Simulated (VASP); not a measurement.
These are PBEsol GGA, VASP's PBE PAW potentials (set 64) (plane waves; VASP) values and carry that method's errors.

VASP input:

### INCAR
```
! general
SYSTEM   =  ZrS2
PREC     =  Accurate
ENCUT    =  500
LREAL    =  .FALSE.
LASPH    =  .TRUE.

! electronic loop
EDIFF    =  1E-6
NELM     =  100
ALGO     =  Normal
LMAXMIX  =  4

! smearing
ISMEAR   =  0
SIGMA    =  0.05

! functional
GGA      =  PS

! ions
IBRION   =  2
NSW      =  40
ISIF     =  3
EDIFFG   =  -0.02
PSTRESS  =  50

! output
LWAVE    =  .FALSE.
LCHARG   =  .FALSE.
```

### KPOINTS
```
Automatic mesh
0
Gamma
7 7 4
0 0 0
```

**POSCAR**
```
ZrS2
1.0
  1.8148407611  -3.1433964275   0.0000000000
  1.8148407611   3.1433964275   0.0000000000
  0.0000000000   0.0000000000   5.8256044538
Zr S
1 2
Direct
  0.0000000000   0.0000000000   0.0000000000
  0.3333330000   0.6666670000   0.2494915354
  0.6666670000   0.3333330000   0.7505084646
```

POTCAR, in this order: Zr_sv S (PBE.64 set). Program: vasp_std.

Output

OUTCAR:
```
 ion  position               nearest neighbor table
   1  0.000  0.000  0.000-   2 2.55   3 2.55   3 2.55   2 2.55   3 2.55   2 2.55
   2  0.333  0.667  0.249-   1 2.55   1 2.55   1 2.55
   3  0.667  0.333  0.751-   1 2.55   1 2.55   1 2.55
  LATTYP: Found a hexagonal cell.
 ALAT       =     3.6296815409
 C/A-ratio  =     1.6049905172
 Subroutine PRICEL returns:
 Original cell was already a primitive cell.
 Subroutine GETGRP returns: Found 12 space group operations
The static configuration has the point symmetry D_3d.
The dynamic configuration has the point symmetry D_3d.
 Subroutine INISYM returns: Found 12 space group operations
 Subroutine IBZKPT returns following result:
 Found     28 irreducible k-points:

 Following reciprocal coordinates:
            Coordinates               Weight
  0.000000  0.000000  0.000000      1.000000
  0.142857 -0.000000  0.000000      6.000000
  0.285714 -0.000000  0.000000      6.000000
  0.428571 -0.000000  0.000000      6.000000
  0.142857  0.142857  0.000000      6.000000
  0.285714  0.142857  0.000000     12.000000
  0.428571  0.142857  0.000000      6.000000
  0.285714  0.285714  0.000000      6.000000
  0.000000  0.000000  0.250000      2.000000
  0.142857 -0.000000  0.250000      6.000000
 -0.000000  0.142857  0.250000      6.000000
  0.285714 -0.000000  0.250000      6.000000
 -0.000000  0.285714  0.250000      6.000000
  0.428571 -0.000000  0.250000      6.000000
 -0.000000  0.428571  0.250000      6.000000
  0.142857  0.142857  0.250000     12.000000
  0.285714  0.142857  0.250000     12.000000
 -0.142857  0.428571  0.250000     12.000000
  0.428571  0.142857  0.250000     12.000000
  0.285714  0.285714  0.250000     12.000000
  0.000000  0.000000  0.500000      1.000000
  0.142857 -0.000000  0.500000      6.000000
  0.285714 -0.000000  0.500000      6.000000
  0.428571 -0.000000  0.500000      6.000000
  0.142857  0.142857  0.500000      6.000000
  0.285714  0.142857  0.500000     12.000000
  0.428571  0.142857  0.500000      6.000000
  0.285714  0.285714  0.500000      6.000000
   k-points           NKPTS =     28   k-points in BZ     NKDIM =     28   number of bands    NBANDS=     16
   number of dos      NEDOS =    301   number of ions     NIONS =      3
   total plane-waves  NPLWV =  32928
   dimension x,y,z NGX =    28 NGY =   28 NGZ =   42
   dimension x,y,z NGXF=    56 NGYF=   56 NGZF=   84
   ions per type =               1   2
   PREC   = accura    normal or accurate (medium, high low for compatibility)
   ISTART =      0    job   : 0-new  1-cont  2-samecut
   ICHARG =      2    charge: 1-file 2-atom 10-const
   ISPIN  =      1    spin polarized calculation?
   LNONCOLLINEAR =      F non collinear calculations
   LSORBIT =      F    spin-orbit coupling
   INIWAV =      1    electr: 0-lowe 1-rand  2-diag
   ENCUT  =  500.0 eV  36.75 Ry    6.06 a.u.   6.62  6.62 10.62*2*pi/ulx,y,z
   NELM   =    100;   NELMIN=  2; NELMDL= -5     # of ELM steps
   EDIFF  = 0.1E-05   stopping-criterion for ELM
   LREAL  =      F    real-space projection
   NLSPLINE    = F    spline interpolate recip. space projectors
   LMAXMIX     =    4 max onsite mixed and CHGCAR
   VOSKOWN=      0    Vosko Wilk Nusair interpolation
   EDIFFG = -.2E-01   stopping-criterion for IOM
   NSW    =     40    number of steps for IOM
   NBLOCK =      1;   KBLOCK =     40    inner block; outer block
   IBRION =      2    ionic relax: 0-MD 1-quasi-New 2-CG
   NFREE  =      1    steps in history (QN), initial steepest desc. (CG)
   ISIF   =      3    stress and relaxation
   ISYM   =      2    0-nonsym 1-usesym 2-fastsym
   TEIN   =    0.0    initial temperature
   TEBEG  =    0.0;   TEEND  =   0.0 temperature during run
...
```

File OSZICAR:
```
...
   2 F= -.20452219E+02 E0= -.20452219E+02  d E =0.284481E-01
       N       E                     dE             d eps       ncg     rms          rms(c)
DAV:   1    -0.228829810995E+02   -0.55729E+00   -0.12875E+01  1032   0.344E+01    0.723E+00
DAV:   2    -0.225914444255E+02    0.29154E+00   -0.10207E+00  1024   0.982E+00    0.243E+00
DAV:   3    -0.225006734345E+02    0.90771E-01   -0.32211E-01  1320   0.426E+00    0.788E-01
DAV:   4    -0.225064383743E+02   -0.57649E-02   -0.21875E-02  1168   0.885E-01    0.469E-01
DAV:   5    -0.225110599344E+02   -0.46216E-02   -0.15908E-02  1568   0.584E-01    0.172E-01
DAV:   6    -0.225114257780E+02   -0.36584E-03   -0.77243E-04  1416   0.193E-01    0.712E-02
DAV:   7    -0.225114199823E+02    0.57957E-05   -0.62179E-05  1192   0.721E-02    0.340E-02
DAV:   8    -0.225114127829E+02    0.71993E-05   -0.21607E-05  1360   0.431E-02    0.103E-02
DAV:   9    -0.225114134258E+02   -0.64289E-06   -0.20092E-06   728   0.115E-02
   3 F= -.20528938E+02 E0= -.20528938E+02  d E =-.482707E-01
       N       E                     dE             d eps       ncg     rms          rms(c)
DAV:   1    -0.225325557436E+02   -0.21143E-01   -0.22630E+00   896   0.109E+01    0.127E+00
DAV:   2    -0.225146037543E+02    0.17952E-01   -0.12566E-01  1000   0.304E+00    0.623E-01
DAV:   3    -0.225096375021E+02    0.49663E-02   -0.15924E-02  1352   0.885E-01    0.310E-01
DAV:   4    -0.225094273255E+02    0.21018E-03   -0.24669E-03  1400   0.298E-01    0.178E-01
DAV:   5    -0.225096017349E+02   -0.17441E-03   -0.10809E-03  1464   0.199E-01    0.113E-01
DAV:   6    -0.225096858534E+02   -0.84119E-04   -0.17992E-04  1392   0.889E-02    0.199E-02
DAV:   7    -0.225096928500E+02   -0.69966E-05   -0.20888E-05  1408   0.277E-02    0.826E-03
DAV:   8    -0.225096932566E+02   -0.40657E-06   -0.18680E-06   824   0.121E-02
   4 F= -.20553741E+02 E0= -.20553741E+02  d E =-.248029E-01
       N       E                     dE             d eps       ncg     rms          rms(c)
DAV:   1    -0.226867648444E+02   -0.17707E+00   -0.20620E+01   896   0.329E+01    0.396E+00
DAV:   2    -0.225150590642E+02    0.17171E+00   -0.11377E+00   968   0.907E+00    0.175E+00
DAV:   3    -0.224710299288E+02    0.44029E-01   -0.17782E-01  1376   0.293E+00    0.901E-01
DAV:   4    -0.224711251287E+02   -0.95200E-04   -0.18163E-02  1352   0.807E-01    0.581E-01
DAV:   5    -0.224723806559E+02   -0.12555E-02   -0.86356E-03  1384   0.560E-01    0.391E-01
DAV:   6    -0.224733668944E+02   -0.98624E-03   -0.24709E-03  1440   0.289E-01    0.638E-02
DAV:   7    -0.224734312786E+02   -0.64384E-04   -0.19172E-04  1416   0.934E-02    0.286E-02
DAV:   8    -0.224734324759E+02   -0.11973E-05   -0.14080E-05  1152   0.299E-02    0.737E-03
DAV:   9    -0.224734322907E+02    0.18521E-06   -0.51004E-07   656   0.607E-03
   5 F= -.20595710E+02 E0= -.20595710E+02  d E =-.667716E-01
       N       E                     dE             d eps       ncg     rms          rms(c)
DAV:   1    -0.224704990453E+02    0.29334E-02   -0.18292E+00   896   0.991E+00    0.115E+00
DAV:   2    -0.224564431165E+02    0.14056E-01   -0.10369E-01   976   0.276E+00    0.589E-01
DAV:   3    -0.224524432298E+02    0.39999E-02   -0.12193E-02  1400   0.780E-01    0.270E-01
DAV:   4    -0.224522092059E+02    0.23402E-03   -0.20473E-03  1384   0.276E-01    0.161E-01
DAV:   5    -0.224523718930E+02   -0.16269E-03   -0.84373E-04  1472   0.175E-01    0.937E-02
DAV:   6    -0.224524303539E+02   -0.58461E-04   -0.13504E-04  1368   0.768E-02    0.187E-02
DAV:   7    -0.224524363299E+02   -0.59760E-05   -0.14510E-05  1400   0.236E-02    0.780E-03
DAV:   8    -0.224524373524E+02   -0.10225E-05   -0.21954E-06   744   0.134E-02    0.418E-03
DAV:   9    -0.224524370978E+02    0.25460E-06   -0.36050E-07   504   0.623E-03
   6 F= -.20597703E+02 E0= -.20597700E+02  d E =-.687648E-01
       N       E                     dE             d eps       ncg     rms          rms(c)
DAV:   1    -0.225419447915E+02   -0.89507E-01   -0.65409E+00   896   0.198E+01    0.197E+00
DAV:   2    -0.224663914471E+02    0.75553E-01   -0.45055E-01  1056   0.467E+00    0.106E+00
DAV:   3    -0.224554788852E+02    0.10913E-01   -0.25645E-02  1240   0.112E+00    0.462E-01
DAV:   4    -0.224522232942E+02    0.32556E-02   -0.80598E-03  1248   0.644E-01    0.153E-01
DAV:   5    -0.224521559880E+02    0.67306E-04   -0.10310E-03  1328   0.202E-01    0.766E-02
DAV:   6    -0.224521573994E+02   -0.14115E-05   -0.12760E-04  1152   0.752E-02    0.355E-02
DAV:   7    -0.224521612423E+02   -0.38429E-05   -0.14709E-05  1168   0.344E-02    0.849E-03
DAV:   8    -0.224521613067E+02   -0.64340E-07   -0.22365E-06   832   0.102E-02
   7 F= -.20608387E+02 E0= -.20608341E+02  d E =-.106835E-01
       N       E                     dE             d eps       ncg     rms          rms(c)
DAV:   1    -0.224544616266E+02   -0.23004E-02   -0.70507E-02   896   0.205E+00    0.211E-01
DAV:   2    -0.224536591375E+02    0.80249E-03   -0.50473E-03  1072   0.495E-01    0.115E-01
DAV:   3    -0.224535427444E+02    0.11639E-03   -0.26417E-04  1248   0.113E-01    0.515E-02
DAV:   4    -0.224535031435E+02    0.39601E-04   -0.11409E-04  1224   0.741E-02    0.145E-02
DAV:   5    -0.224535020951E+02    0.10484E-05   -0.10906E-05  1296   0.197E-02    0.855E-03
DAV:   6    -0.224535016805E+02    0.41465E-06   -0.10477E-06   584   0.771E-03
   8 F= -.20608539E+02 E0= -.20608502E+02  d E =-.108360E-01
       N       E                     dE             d eps       ncg     rms          rms(c)
DAV:   1    -0.224464266742E+02    0.70754E-02   -0.24795E-01   920   0.421E+00    0.834E-01
DAV:   2    -0.224442312485E+02    0.21954E-02   -0.15013E-02  1128   0.105E+00    0.296E-01
DAV:   3    -0.224435097571E+02    0.72149E-03   -0.27473E-03  1264   0.368E-01    0.926E-02
DAV:   4    -0.224435590069E+02   -0.49250E-04   -0.29840E-04  1472   0.105E-01    0.404E-02
DAV:   5    -0.224435925518E+02   -0.33545E-04   -0.46748E-05  1464   0.388E-02    0.321E-02
DAV:   6    -0.224436152272E+02   -0.22675E-04   -0.30733E-05  1520   0.343E-02    0.711E-03
DAV:   7    -0.224436164145E+02   -0.11874E-05   -0.17329E-06   784   0.103E-02    0.257E-03
DAV:   8    -0.224436162883E+02    0.12618E-06   -0.19543E-07   472   0.343E-03
   9 F= -.20608076E+02 E0= -.20608055E+02  d E =0.463503E-03
       N       E                     dE             d eps       ncg     rms          rms(c)
DAV:   1    -0.224510231187E+02   -0.74067E-02   -0.85227E-02   920   0.247E+00    0.484E-01
DAV:   2    -0.224502802837E+02    0.74283E-03   -0.52715E-03  1120   0.623E-01    0.175E-01
DAV:   3    -0.224500296691E+02    0.25061E-03   -0.94193E-04  1248   0.216E-01    0.544E-02
DAV:   4    -0.224500414014E+02   -0.11732E-04   -0.10603E-04  1464   0.629E-02    0.238E-02
DAV:   5    -0.224500486992E+02   -0.72978E-05   -0.15638E-05  1416   0.225E-02    0.192E-02
DAV:   6    -0.224500512312E+02   -0.25320E-05   -0.11838E-05  1488   0.212E-02    0.412E-03
DAV:   7    -0.224500508661E+02    0.36511E-06   -0.51375E-07   472   0.619E-03
  10 F= -.20608986E+02 E0= -.20608956E+02  d E =-.446618E-03
       N       E                     dE             d eps       ncg     rms          rms(c)
DAV:   1    -0.224621057364E+02   -0.12055E-01   -0.16197E-01   928   0.349E+00    0.506E-01
DAV:   2    -0.224599599266E+02    0.21458E-02   -0.10887E-02  1048   0.894E-01    0.185E-01
DAV:   3    -0.224592543862E+02    0.70554E-03   -0.23640E-03  1336   0.390E-01    0.962E-02
DAV:   4    -0.224592608805E+02   -0.64943E-05   -0.23795E-04  1176   0.103E-01    0.599E-02
DAV:   5    -0.224592759851E+02   -0.15105E-04   -0.65589E-05  1440   0.416E-02    0.330E-02
DAV:   6    -0.224592831660E+02   -0.71808E-05   -0.24467E-05  1576   0.298E-02    0.669E-03
DAV:   7    -0.224592828576E+02    0.30835E-06   -0.15393E-06   608   0.983E-03
  11 F= -.20609408E+02 E0= -.20609396E+02  d E =-.421905E-03
```

OUTCAR:
```
------------------------ aborting loop because EDIFF is reached ----------------------------------------
  FORCE on cell =-STRESS in cart. coord.  units (eV):
  Direction    XX          YY          ZZ          XY          YZ          ZX
  --------------------------------------------------------------------------------------
  Total        1.8271544      1.8271544      1.9011681      0.0000000     -0.0000000      0.0000000
  in kB       49.3858786     49.3858797     51.3863844      0.0000000     -0.0000000      0.0000000
  external PRESSURE =       0.0527142 kB  Pullay stress =      50.0000000 kB
  volume of cell :       59.28
      direct lattice vectors                 reciprocal lattice vectors
     1.775638935 -3.075496888  0.000000000     0.281588779 -0.162575356  0.000000000
     1.775638935  3.075496888 -0.000000000     0.281588779  0.162575356  0.000000000
    -0.000000000 -0.000000000  5.427290763     0.000000000  0.000000000  0.184253994
 POSITION                                       TOTAL-FORCE (eV/Angst)
 -----------------------------------------------------------------------------------
      1.77564      3.07550     -0.00000        -0.000000     -0.000000      0.000000
      1.77564      1.02517      1.47172         0.000000      0.000000     -0.007868
      1.77564     -1.02517      3.95557        -0.000000     -0.000000      0.007868
 -----------------------------------------------------------------------------------
    total drift:                               -0.000000      0.000000      0.000000
  FREE ENERGIE OF THE ION-ELECTRON SYSTEM (eV)
  ---------------------------------------------------
  free  energy   TOTEN  =       -22.4592828576 eV

  energy  without entropy=      -22.4592600106  energy(sigma->0) =      -22.45927143
  enthalpy is  TOTEN    =       -20.6094075384 eV   P V=        1.8498753192

 reached required accuracy - stopping structural energy minimisation
```
(Selected blocks of OUTCAR.)

CONTCAR:
```
ZrS2
   1.00000000000000
     1.7756389352552362   -3.0754968878525752    0.0000000000000000
     1.7756389352552362    3.0754968878525752   -0.0000000000000000
    -0.0000000000000000   -0.0000000000000000    5.4272907629468863
  Zr              S
     1     2
Direct
     0.0000000000000000    1.0000000000000000    0.0000000000000000
     0.3333330000000032    0.6666669999999968    0.2711709755166896
     0.6666669999999968    0.3333330000000032    0.7288290244833106
```

Energy and stress use the plane-wave basis of the starting cell. Without a dispersion term in the relaxation, distances and binding between the weakly bound layers, chains or molecules are unreliable, and so is what depends on them.

The compound is ZrS2 in the 1T layered structure. This run relaxes it under an external pressure of 5 GPa. Symmetry was kept, so distortions that lower it aren't found.
